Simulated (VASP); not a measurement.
Here is the system:

```
CELL_PARAMETERS angstrom
     -0.04401     2.20055     2.20055
      2.15654     0.00000     2.15654
      2.20055     2.20055    -0.04401
ATOMIC_POSITIONS crystal
  Al 0.00000 0.00000 0.00000
  N  0.25000 0.25000 0.25000
```

These are PBE GGA, VASP's PBE PAW potentials (set 64) (plane waves; VASP) values and carry that method's errors. Settings: 600 eV cut-off, 10×10×10 Γ-centred mesh, Gaussian smearing of 0.050 eV, potentials Al N.

**Question.** Give the stress tensor in GPa (positive for a compressed cell).

**Answer.** 
```
0.35  0.00  8.63
0.00  0.12  0.00
8.63  0.00  0.35
```
The pressure is its mean diagonal, 0.27 GPa.

The compound is AlN in the zinc blende structure, a metastable form; wurtzite is the usual one. This cell was strained or had an atom moved on purpose.
